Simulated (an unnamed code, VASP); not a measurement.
# Ti35Cr in two plane-wave programs

Wanted: the spread between two codes on one cell, functional and k mesh. The structure shown is the end of the VASP relaxation below.

Method: plane waves, with VASP 6.6.1 beside it; single point at PBEsol, in the unnamed code.

In doubt: too few empty bands were carried, so the values of those runs are not to be relied on.

### Step 1. The starting structure

The cell holds 36 atoms: 1 Cr and 35 Ti. Cell: a = 8.664 Å, b = 8.664 Å, c = 9.159 Å, α = 90.0°, β = 90.0°, γ = 120.0°. It derives from Ti. Nearest the centre at fractional (0.000, 0.000, 0.000): Cr1 at 0.00 Å, Ti20 at 2.80 Å, Ti35 at 2.80 Å, Ti24 at 2.80 Å, Ti23 at 2.80 Å, Ti19 at 2.80 Å, Ti36 at 2.80 Å, Ti3 at 2.87 Å.

### Step 2. VASP: relaxation, PBEsol

This run makes the geometry at which the two programs are then compared.

Lines of VASP's logs that name or quote its potential files are left out.

File INCAR:

```
SYSTEM = Ti35Cr
PREC = Normal
ENCUT = 300
EDIFF = 1E-05
NELM = 120
ISMEAR = 1
SIGMA = 0.2
LREAL = Auto
ALGO = Fast
GGA = PS
ISPIN = 2
MAGMOM = 0.6 0 0 0 0 0 0 0 0 0 0 0 0 0 0 0 0 0 0 0 0 0 0.6 0.6 0 0 0 0 0 0 0 0 0 0 0 0.6
LASPH = .TRUE.
LMAXMIX = 4
LORBIT = 11
LWAVE = .FALSE.
LCHARG = .TRUE.
KPAR = 4
NCORE = 2
IBRION = 2
NSW = 50
ISIF = 2
EDIFFG = -0.03
POTIM = 0.4
MAXMIX = 40
ISYM = 2
```

File POSCAR:

```
Ti35Cr
1.0
    8.6637890982      0.0000000000      0.0000000000
   -4.3318945491      7.5030614523      0.0000000000
    0.0000000000      0.0000000000      9.1594245264
Cr Ti
1 35
Direct
    0.0000000000      0.0000000000      0.0000000000
    0.0000000000      0.0000000000      0.5000000000
    0.0000000000      0.3333333300      0.0000000000
    0.0000000000      0.3333333300      0.5000000000
    0.0000000000      0.6666666700      0.0000000000
    0.0000000000      0.6666666700      0.5000000000
    0.3333333300      0.0000000000      0.0000000000
    0.3333333300      0.0000000000      0.5000000000
    0.3333333300      0.3333333300      0.0000000000
    0.3333333300      0.3333333300      0.5000000000
    0.3333333300      0.6666666700      0.0000000000
    0.3333333300      0.6666666700      0.5000000000
    0.6666666700      0.0000000000      0.0000000000
    0.6666666700      0.0000000000      0.5000000000
    0.6666666700      0.3333333300      0.0000000000
    0.6666666700      0.3333333300      0.5000000000
    0.6666666700      0.6666666700      0.0000000000
    0.6666666700      0.6666666700      0.5000000000
    0.1111111100      0.2222222200      0.2500000000
    0.1111111100      0.2222222200      0.7500000000
    0.1111111100      0.5555555600      0.2500000000
    0.1111111100      0.5555555600      0.7500000000
    0.1111111100      0.8888888900      0.2500000000
    0.1111111100      0.8888888900      0.7500000000
    0.4444444400      0.2222222200      0.2500000000
    0.4444444400      0.2222222200      0.7500000000
    0.4444444400      0.5555555600      0.2500000000
    0.4444444400      0.5555555600      0.7500000000
    0.4444444400      0.8888888900      0.2500000000
    0.4444444400      0.8888888900      0.7500000000
    0.7777777800      0.2222222200      0.2500000000
    0.7777777800      0.2222222200      0.7500000000
    0.7777777800      0.5555555600      0.2500000000
    0.7777777800      0.5555555600      0.7500000000
    0.7777777800      0.8888888900      0.2500000000
    0.7777777800      0.8888888900      0.7500000000
```

File KPOINTS:

```
Automatic mesh
0
Gamma
5 5 4
0 0 0
```

PAW data sets: Cr and Ti (PBE family, release 64).

The run is started by

```
mpirun -np 8 vasp_std
```

Numbers of over 12 decimals in the logs are rounded to 6 here.

The program printed:

```text
[banner, memory and clock lines left out]
running    8 mpi-ranks, on    1 nodes
[...]
|                                                                             |
|               ----> ADVICE to this user running VASP <----                  |
|                                                                             |
|     You enforced a specific xc type in the INCAR file but a different       |
|     [... a line on the potential file left out ...]
|     I HOPE YOU KNOW WHAT YOU ARE DOING!                                     |
|                                                                             |

 LDA part: xc-table for (Slater+PW92), standard interpolation
 POSCAR, INCAR and KPOINTS ok, starting setup
[...]
entering main loop
       N       E                     dE             d eps       ncg     rms          rms(c)
DAV:   1     0.442642881606E+03    0.44264E+03   -0.32465E+04 18972   0.886E+02
DAV:   2    -0.229110560660E+03   -0.67175E+03   -0.65007E+03 18972   0.244E+02
DAV:   3    -0.330840298154E+03   -0.10173E+03   -0.95234E+02 30240   0.830E+01
DAV:   4    -0.339685996904E+03   -0.88457E+01   -0.85185E+01 30280   0.267E+01
[...]
RMM:  41    -0.299134834405E+03    0.13236E-04    0.11006E-04  7034   0.308E-03    0.179E-03
RMM:  42    -0.299134822741E+03    0.11664E-04    0.10461E-04  6587   0.279E-03    0.210E-03
RMM:  43    -0.299134813410E+03    0.93307E-05    0.86801E-05  6055   0.273E-03
   1 F= -.29913481E+03 E0= -.29915789E+03  d E =-.299135E+03  mag=     2.7646
[... from here on, the cycles between the ionic steps are left out ...]
   2 F= -.29915694E+03 E0= -.29918108E+03  d E =-.221254E-01  mag=     2.7726
   3 F= -.29918706E+03 E0= -.29920992E+03  d E =-.522496E-01  mag=     2.7170
   4 F= -.29918708E+03 E0= -.29920996E+03  d E =-.522633E-01  mag=     2.7149
   5 F= -.29918968E+03 E0= -.29921254E+03  d E =-.260516E-02  mag=     2.7052
 trial-energy change:   -0.002605  1 .order   -0.002567   -0.003410   -0.001723
 step:   3.2852(harm=  3.2852)  dis= 0.00812  next Energy=  -299.190524 (dE=-0.345E-02)
 reached required accuracy - stopping structural energy minimisation
```

OUTCAR, selected parts (step 2):

```text
  Total       -2.9523239     -2.9524615     -4.6137570      0.0002349      0.0001426     -0.0000310
  in kB       -7.9443801     -7.9447504    -12.4151148      0.0006321      0.0003838     -0.0000834
  external PRESSURE =      -9.4347484 kB  Pullay stress =       0.0000000 kB

 POSITION                                       TOTAL-FORCE (eV/Angst)
 -----------------------------------------------------------------------------------
      8.66379      0.00000      0.00000        -0.000096     -0.000289     -0.000174
      0.00000      0.00000      4.57971         0.000446     -0.000552      0.000269
      7.20877      2.46828      0.00000        -0.008573      0.021361     -0.000072
     -1.43728      2.50025      4.57971         0.022920      0.017896      0.000024
      5.74199      5.00883      0.00000         0.014225     -0.017702     -0.000009
     -2.88526      5.00821      4.57971         0.026933      0.011672      0.000010
      2.86511      0.02594      0.00001         0.022551     -0.003164     -0.000287
     -1.44797      7.49766      4.57971         0.003185     -0.028945      0.000264
      1.45502      2.46828      0.00000         0.008835      0.022022     -0.000143
      1.43728      2.50025      4.57971        -0.022771      0.017924      0.000122
     -0.00000      5.00205      0.00000         0.000751     -0.000393     -0.000021
      0.00000      5.00204      4.57971         0.000078     -0.000211      0.000008
      5.79868      0.02594      0.00000        -0.022476     -0.003544     -0.000143
      1.44797      7.49766      4.57971        -0.003614     -0.028854      0.000119
[...]
-----------------------------------------------------------------------------------
    total drift:                                0.000044     -0.000190     -0.000023

  FREE ENERGIE OF THE ION-ELECTRON SYSTEM (eV)
  ---------------------------------------------------
  free  energy   TOTEN  =      -299.1896818882 eV

  energy  without entropy=     -299.2582492207  energy(sigma->0) =     -299.21253767

 reached required accuracy - stopping structural energy minimisation

 magnetization (x)
# of ion       s       p       d       tot
------------------------------------------
    1        0.027   0.038   2.244   2.310
    2        0.002   0.016   0.116   0.134
    3       -0.004  -0.004  -0.003  -0.011
    4        0.001   0.004   0.033   0.038
    5       -0.004  -0.004  -0.003  -0.011
    6        0.001   0.004   0.033   0.038
    7       -0.004  -0.004  -0.003  -0.011
    8        0.001   0.004   0.033   0.038
    9       -0.004  -0.004  -0.003  -0.011
   10        0.001   0.004   0.033   0.038
   11        0.002   0.010   0.029   0.041
   12        0.001   0.006   0.014   0.020
   13       -0.004  -0.004  -0.003  -0.010
[...]
--------------------------------------------------
tot         -0.002   0.122   2.442   2.562

[... 1 further part left out ...]
```

The data sets Cr and Ti keep the semicore shell frozen, which is cheaper and a little less accurate.

(Part 1 of 2 ends here.)

[Lines on the potential files, build, host, timing and source positions are cut from VASP's logs without a mark.]

[Logs are printed without paths, hosts, clocks, repeated set-up lines and the standing remarks that a program may print on its own settings, such as how far it seeks lower states.]

[Hosts, paths, dates, database ids (printed as entryN), source tags and the programs' standing remarks are cut or masked in the printed files.]

[The remark on too few empty bands rests on warnings of the unnamed-code runs; the VASP runs of these pairs gave none.]
